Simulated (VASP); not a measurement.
Level of theory: PBE GGA, VASP's PBE PAW potentials (set 64) (plane waves; VASP 6.6.1).

The input files of a VASP run:

### INCAR
```
SYSTEM  =  PbSe
PREC  =  Accurate; ENCUT  =  480; LREAL  =  .FALSE.
LASPH  =  .TRUE.
EDIFF  =  1E-7; NELM  =  100; ALGO  =  Normal
LMAXMIX  =  4
ISMEAR  =  0; SIGMA  =  0.05
GGA  =  PE
IBRION  =  2; NSW  =  40; ISIF  =  3
EDIFFG  =  -0.01; PSTRESS  =  300
LWAVE  =  .FALSE.; LCHARG  =  .FALSE.
```

KPOINTS:
```
kpoints
0
gamma
  8 8 8
0 0 0
```

### POSCAR
```
PbSe
1.0
  0.0000000000   3.1063353721   3.1063353721
  3.1063353721   0.0000000000   3.1063353721
  3.1063353721   3.1063353721   0.0000000000
Pb Se
1 1
Direct
  0.0000000000   0.0000000000   0.0000000000
  0.5000000000   0.5000000000   0.5000000000
```

POTCAR, in this order: Pb_d Se (PBE.64 set). Program: vasp_std.

What VASP printed:

OUTCAR:
```
 ion  position               nearest neighbor table
   1  0.000  0.000  0.000-   2 3.11   2 3.11   2 3.11   2 3.11   2 3.11   2 3.11
   2  0.500  0.500  0.500-   1 3.11   1 3.11   1 3.11   1 3.11   1 3.11   1 3.11
  LATTYP: Found a face centered cubic cell.
 ALAT       =     6.2126707442
 Subroutine PRICEL returns:
 Original cell was already a primitive cell.
 Subroutine GETGRP returns: Found 48 space group operations
The static configuration has the point symmetry O_h .
The dynamic configuration has the point symmetry O_h .
 Subroutine INISYM returns: Found 48 space group operations
 Subroutine IBZKPT returns following result:
 Found     29 irreducible k-points:

 Following reciprocal coordinates:
            Coordinates               Weight
  0.000000  0.000000  0.000000      1.000000
  0.125000  0.000000  0.000000      8.000000
  0.250000  0.000000  0.000000      8.000000
  0.375000  0.000000  0.000000      8.000000
  0.500000  0.000000  0.000000      4.000000
  0.125000  0.125000  0.000000      6.000000
  0.250000  0.125000  0.000000     24.000000
  0.375000  0.125000  0.000000     24.000000
  0.500000  0.125000  0.000000     24.000000
 -0.375000  0.125000  0.000000     24.000000
 -0.250000  0.125000  0.000000     24.000000
 -0.125000  0.125000  0.000000     12.000000
  0.250000  0.250000  0.000000      6.000000
  0.375000  0.250000  0.000000     24.000000
  0.500000  0.250000  0.000000     24.000000
 -0.375000  0.250000  0.000000     24.000000
 -0.250000  0.250000  0.000000     12.000000
  0.375000  0.375000  0.000000      6.000000
  0.500000  0.375000  0.000000     24.000000
 -0.375000  0.375000  0.000000     12.000000
  0.500000  0.500000  0.000000      3.000000
  0.375000  0.250000  0.125000     24.000000
  0.500000  0.250000  0.125000     48.000000
 -0.375000  0.250000  0.125000     24.000000
  0.500000  0.375000  0.125000     24.000000
 -0.375000  0.375000  0.125000     48.000000
 -0.250000  0.375000  0.125000     24.000000
 -0.375000  0.500000  0.125000     12.000000
 -0.250000  0.500000  0.250000      6.000000
   k-points           NKPTS =     29   k-points in BZ     NKDIM =     29   number of bands    NBANDS=     14
   number of dos      NEDOS =    301   number of ions     NIONS =      2
   total plane-waves  NPLWV =  32768
   dimension x,y,z NGX =    32 NGY =   32 NGZ =   32
   dimension x,y,z NGXF=    64 NGYF=   64 NGZF=   64
   ions per type =               1   1
   PREC   = accura    normal or accurate (medium, high low for compatibility)
   ISTART =      0    job   : 0-new  1-cont  2-samecut
   ICHARG =      2    charge: 1-file 2-atom 10-const
   ISPIN  =      1    spin polarized calculation?
   LNONCOLLINEAR =      F non collinear calculations
   LSORBIT =      F    spin-orbit coupling
   INIWAV =      1    electr: 0-lowe 1-rand  2-diag
   ENCUT  =  480.0 eV  35.28 Ry    5.94 a.u.   7.85  7.85  7.85*2*pi/ulx,y,z
   NELM   =    100;   NELMIN=  2; NELMDL= -5     # of ELM steps
   EDIFF  = 0.1E-06   stopping-criterion for ELM
   LREAL  =      F    real-space projection
   NLSPLINE    = F    spline interpolate recip. space projectors
   LMAXMIX     =    4 max onsite mixed and CHGCAR
   VOSKOWN=      0    Vosko Wilk Nusair interpolation
   EDIFFG = -.1E-01   stopping-criterion for IOM
   NSW    =     40    number of steps for IOM
   NBLOCK =      1;   KBLOCK =     40    inner block; outer block
   IBRION =      2    ionic relax: 0-MD 1-quasi-New 2-CG
   NFREE  =      1    steps in history (QN), initial steepest desc. (CG)
   ISIF   =      3    stress and relaxation
   ISYM   =      2    0-nonsym 1-usesym 2-fastsym
   TEIN   =    0.0    initial temperature
   TEBEG  =    0.0;   TEEND  =   0.0 temperature during run
   SMASS  =  -3.00    Nose mass-parameter (am)
...
```

### OSZICAR
```
...
DAV:   7    -0.709472456060E+01   -0.74704E-06   -0.19656E-07   778   0.488E-03    0.259E-04
DAV:   8    -0.709472445281E+01    0.10778E-06   -0.16962E-08   418   0.293E-03    0.690E-05
DAV:   9    -0.709472443997E+01    0.12845E-07   -0.30392E-09   424   0.675E-04
   6 F= 0.11225238E+01 E0= 0.11225238E+01  d E =-.190365E+01
       N       E                     dE             d eps       ncg     rms          rms(c)
DAV:   1    -0.709176685580E+01    0.29576E-02   -0.78815E-04  1034   0.589E-01    0.279E-02
DAV:   2    -0.709174530079E+01    0.21555E-04   -0.43394E-05   998   0.151E-01    0.102E-02
DAV:   3    -0.709174181812E+01    0.34827E-05   -0.15833E-05  1010   0.826E-02    0.148E-03
DAV:   4    -0.709174220252E+01   -0.38440E-06   -0.41637E-07   816   0.826E-03    0.681E-04
DAV:   5    -0.709174248840E+01   -0.28588E-06   -0.34621E-08   412   0.335E-03    0.206E-04
DAV:   6    -0.709174251954E+01   -0.31137E-07   -0.14067E-08   406   0.166E-03
   7 F= 0.11224299E+01 E0= 0.11224299E+01  d E =-.938253E-04
       N       E                     dE             d eps       ncg     rms          rms(c)
DAV:   1    -0.708298660954E+01    0.87559E-02   -0.70805E-03  1034   0.176E+00    0.837E-02
DAV:   2    -0.708279533077E+01    0.19128E-03   -0.39009E-04   998   0.454E-01    0.307E-02
DAV:   3    -0.708276251551E+01    0.32815E-04   -0.14213E-04  1010   0.248E-01    0.445E-03
DAV:   4    -0.708276389434E+01   -0.13788E-05   -0.37381E-06   860   0.247E-02    0.204E-03
DAV:   5    -0.708276482573E+01   -0.93139E-06   -0.41208E-07   950   0.100E-02    0.721E-04
DAV:   6    -0.708276489700E+01   -0.71275E-07   -0.32640E-08   406   0.225E-03
   8 F= 0.11221849E+01 E0= 0.11221849E+01  d E =-.338835E-03
       N       E                     dE             d eps       ncg     rms          rms(c)
DAV:   1    -0.708261629338E+01    0.14853E-03   -0.18578E-06   704   0.295E-02    0.133E-03
DAV:   2    -0.708261622961E+01    0.63774E-07   -0.99316E-08   406   0.774E-03
   9 F= 0.11221815E+01 E0= 0.11221815E+01  d E =-.341119E-05
       N       E                     dE             d eps       ncg     rms          rms(c)
DAV:   1    -0.708217115002E+01    0.44514E-03   -0.16085E-05  1040   0.839E-02    0.410E-03
DAV:   2    -0.708217063256E+01    0.51746E-06   -0.92895E-07   698   0.222E-02    0.152E-03
DAV:   3    -0.708217060815E+01    0.24410E-07   -0.38879E-07   764   0.123E-02
  10 F= 0.11221709E+01 E0= 0.11221709E+01  d E =-.140142E-04
       N       E                     dE             d eps       ncg     rms          rms(c)
DAV:   1    -0.708128121721E+01    0.88942E-03   -0.69746E-05  1016   0.176E-01    0.821E-03
DAV:   2    -0.708127924333E+01    0.19739E-05   -0.37933E-06   992   0.451E-02    0.301E-03
DAV:   3    -0.708127900594E+01    0.23739E-06   -0.14003E-06   884   0.247E-02    0.471E-04
DAV:   4    -0.708127912067E+01   -0.11474E-06   -0.37576E-08   418   0.256E-03    0.210E-04
DAV:   5    -0.708127919699E+01   -0.76321E-07   -0.10632E-08   406   0.218E-03
  11 F= 0.11221499E+01 E0= 0.11221499E+01  d E =-.350012E-04
       N       E                     dE             d eps       ncg     rms          rms(c)
DAV:   1    -0.707950326828E+01    0.17759E-02   -0.27870E-04  1034   0.351E-01    0.166E-02
DAV:   2    -0.707949557221E+01    0.76961E-05   -0.15257E-05   998   0.898E-02    0.608E-03
DAV:   3    -0.707949440179E+01    0.11704E-05   -0.55806E-06  1004   0.491E-02    0.878E-04
DAV:   4    -0.707949461757E+01   -0.21578E-06   -0.12957E-07   420   0.493E-03    0.385E-04
DAV:   5    -0.707949476392E+01   -0.14635E-06   -0.37878E-08   406   0.419E-03    0.247E-04
DAV:   6    -0.707949480813E+01   -0.44214E-07   -0.13269E-08   406   0.214E-03
  12 F= 0.11221097E+01 E0= 0.11221097E+01  d E =-.752059E-04
       N       E                     dE             d eps       ncg     rms          rms(c)
DAV:   1    -0.707595467737E+01    0.35401E-02   -0.11094E-03  1034   0.699E-01    0.331E-02
DAV:   2    -0.707592445386E+01    0.30224E-04   -0.61015E-05   998   0.180E-01    0.121E-02
DAV:   3    -0.707591949929E+01    0.49546E-05   -0.22265E-05  1010   0.980E-02    0.176E-03
DAV:   4    -0.707591996367E+01   -0.46438E-06   -0.58837E-07   818   0.982E-03    0.806E-04
DAV:   5    -0.707592030467E+01   -0.34100E-06   -0.48863E-08   430   0.398E-03    0.246E-04
DAV:   6    -0.707592034249E+01   -0.37822E-07   -0.19833E-08   406   0.197E-03
  13 F= 0.11220358E+01 E0= 0.11220358E+01  d E =-.149115E-03
       N       E                     dE             d eps       ncg     rms          rms(c)
DAV:   1    -0.706888772373E+01    0.70326E-02   -0.44428E-03  1034   0.140E+00    0.663E-02
DAV:   2    -0.706876751870E+01    0.12021E-03   -0.24475E-04   998   0.360E-01    0.243E-02
DAV:   3    -0.706874704724E+01    0.20471E-04   -0.89180E-05  1010   0.196E-01    0.352E-03
DAV:   4    -0.706874808212E+01   -0.10349E-05   -0.23517E-06   854   0.196E-02    0.161E-03
DAV:   5    -0.706874879922E+01   -0.71711E-06   -0.25645E-07   900   0.794E-03    0.576E-04
DAV:   6    -0.706874885929E+01   -0.60071E-07   -0.21247E-08   406   0.181E-03
  14 F= 0.11219138E+01 E0= 0.11219138E+01  d E =-.271137E-03
       N       E                     dE             d eps       ncg     rms          rms(c)
DAV:   1    -0.705487411481E+01    0.13875E-01   -0.17783E-02  1034   0.280E+00    0.133E-01
DAV:   2    -0.705439437672E+01    0.47974E-03   -0.98101E-04   998   0.722E-01    0.487E-02
DAV:   3    -0.705431119811E+01    0.83179E-04   -0.35658E-04  1010   0.393E-01    0.703E-03
DAV:   4    -0.705431370382E+01   -0.25057E-05   -0.94155E-06   854   0.391E-02    0.323E-03
DAV:   5    -0.705431527787E+01   -0.15741E-05   -0.10421E-06  1052   0.158E-02    0.117E-03
DAV:   6    -0.705431539921E+01   -0.12134E-06   -0.73249E-08   418   0.338E-03    0.326E-04
DAV:   7    -0.705431518431E+01    0.21490E-06   -0.18298E-08   406   0.181E-03    0.105E-04
DAV:   8    -0.705431520930E+01   -0.24990E-07   -0.40749E-09   406   0.106E-03
  15 F= 0.11217734E+01 E0= 0.11217734E+01  d E =-.411515E-03
       N       E                     dE             d eps       ncg     rms          rms(c)
DAV:   1    -0.702732841246E+01    0.26987E-01   -0.71152E-02  1034   0.559E+00    0.266E-01
DAV:   2    -0.702540841734E+01    0.19200E-02   -0.39351E-03   998   0.145E+00    0.975E-02
DAV:   3    -0.702507298014E+01    0.33544E-03   -0.14248E-03  1010   0.789E-01    0.140E-02
DAV:   4    -0.702507970805E+01   -0.67279E-05   -0.37684E-05   854   0.780E-02    0.643E-03
DAV:   5    -0.702508339778E+01   -0.36897E-05   -0.41573E-06  1046   0.314E-02    0.235E-03
DAV:   6    -0.702508366287E+01   -0.26509E-06   -0.32585E-07   822   0.675E-03    0.709E-04
DAV:   7    -0.702508322269E+01    0.44018E-06   -0.58903E-08   412   0.267E-03    0.142E-04
DAV:   8    -0.702508328155E+01   -0.58860E-07   -0.87136E-09   406   0.171E-03
  16 F= 0.11219092E+01 E0= 0.11219092E+01  d E =-.275759E-03
       N       E                     dE             d eps       ncg     rms          rms(c)
DAV:   1    -0.704834697652E+01   -0.23264E-01   -0.40295E-02  1034   0.424E+00    0.199E-01
DAV:   2    -0.704727373866E+01    0.10732E-02   -0.22116E-03   998   0.108E+00    0.733E-02
DAV:   3    -0.704708062842E+01    0.19311E-03   -0.80881E-04  1004   0.592E-01    0.106E-02
DAV:   4    -0.704708005993E+01    0.56850E-06   -0.21507E-05   872   0.598E-02    0.477E-03
DAV:   5    -0.704707869426E+01    0.13657E-05   -0.23029E-06  1072   0.241E-02    0.185E-03
DAV:   6    -0.704707848798E+01    0.20629E-06   -0.17431E-07   636   0.512E-03    0.510E-04
DAV:   7    -0.704707879544E+01   -0.30747E-06   -0.37091E-08   406   0.220E-03    0.133E-04
DAV:   8    -0.704707875818E+01    0.37266E-07   -0.64655E-09   406   0.126E-03
  17 F= 0.11217551E+01 E0= 0.11217551E+01  d E =-.429810E-03
```

**OUTCAR**
```
------------------------ aborting loop because EDIFF is reached ----------------------------------------
  FORCE on cell =-STRESS in cart. coord.  units (eV):
  Direction    XX          YY          ZZ          XY          YZ          ZX
  --------------------------------------------------------------------------------------
  Total        8.1688203      8.1688203      8.1688203     -0.0000000     -0.0000000      0.0000000
  in kB      299.9995002    299.9995002    299.9995002     -0.0000000     -0.0000000      0.0000000
  external PRESSURE =      -0.0004998 kB  Pullay stress =     300.0000000 kB
  volume of cell :       43.63
      direct lattice vectors                 reciprocal lattice vectors
     0.000000000  2.794086190  2.794086190    -0.178949383  0.178949383  0.178949383
     2.794086190  0.000000000  2.794086190     0.178949383 -0.178949383  0.178949383
     2.794086190  2.794086190 -0.000000000     0.178949383  0.178949383 -0.178949383
  FREE ENERGIE OF THE ION-ELECTRON SYSTEM (eV)
  ---------------------------------------------------
  free  energy   TOTEN  =        -7.0470787582 eV

  energy  without entropy=       -7.0470787582  energy(sigma->0) =       -7.04707876
  enthalpy is  TOTEN    =         1.1217551206 eV   P V=        8.1688338788

 reached required accuracy - stopping structural energy minimisation
```
(Selected blocks of OUTCAR.)

File CONTCAR:
```
PbSe
   1.00000000000000
     0.0000000000000000    2.7940861899464782    2.7940861899464782
     2.7940861899464782    0.0000000000000000    2.7940861899464782
     2.7940861899464782    2.7940861899464782   -0.0000000000000000
  Pb              Se
     1     1
Direct
     0.0000000000000000    0.0000000000000000    0.0000000000000000
     0.5000000000000000    0.5000000000000000    0.5000000000000000
```

OUTCAR:
```
 val. band max:        8.5730497796   @ k =  -0.2500   0.1250   0.0000

 cond. band min:       9.4366737336   @ k =   0.5000   0.0000   0.0000


 Fermi energy:         8.8034573739

 k-point     1 :       0.0000    0.0000    0.0000
  band No.  band energies     occupation
      1      -8.6354      2.00000
      2      -8.6354      2.00000
      3      -8.6198      2.00000
      4      -8.6198      2.00000
      5      -8.6198      2.00000
      6      -7.4170      2.00000
      7       3.2490      2.00000
      8       5.6696      2.00000
      9       5.6696      2.00000
     10       5.6696      2.00000
     11      14.2589      0.00000
     12      14.2589      0.00000
     13      14.2589      0.00000
     14      14.7804      0.00000

 k-point     2 :       0.1250    0.0000    0.0000
  band No.  band energies     occupation
      1      -8.6462      2.00000
      2      -8.6462      2.00000
      3      -8.6202      2.00000
      4      -8.6079      2.00000
      5      -8.6079      2.00000
      6      -7.2341      2.00000
      7       2.1679      2.00000
      8       5.7425      2.00000
      9       5.7425      2.00000
     10       6.5505      2.00000
     11      12.6233      0.00000
     12      13.1263      0.00000
     13      13.1263      0.00000
     14      14.7261      0.00000

 k-point     3 :       0.2500    0.0000    0.0000
  band No.  band energies     occupation
      1      -8.6757      2.00000
      2      -8.6757      2.00000
      3      -8.6236      2.00000
      4      -8.5756      2.00000
      5      -8.5756      2.00000
      6      -6.7122      2.00000
      7       0.4229      2.00000
      8       5.9515      2.00000
      9       5.9515      2.00000
     10       7.6511      2.00000
     11      10.9296      0.00000
     12      11.5543      0.00000
     13      11.5543      0.00000
     14      14.9994      0.00000

 k-point     4 :       0.3750    0.0000    0.0000
  band No.  band energies     occupation
...
```

Energy and stress use the plane-wave basis of the starting cell. Unless said otherwise, spin-orbit coupling is left out, though it shifts the bands of the heavy elements here.

The compound is PbSe in the rock salt structure. This run relaxes it under an external pressure of 30 GPa. Symmetry was kept, so distortions that lower it aren't found.
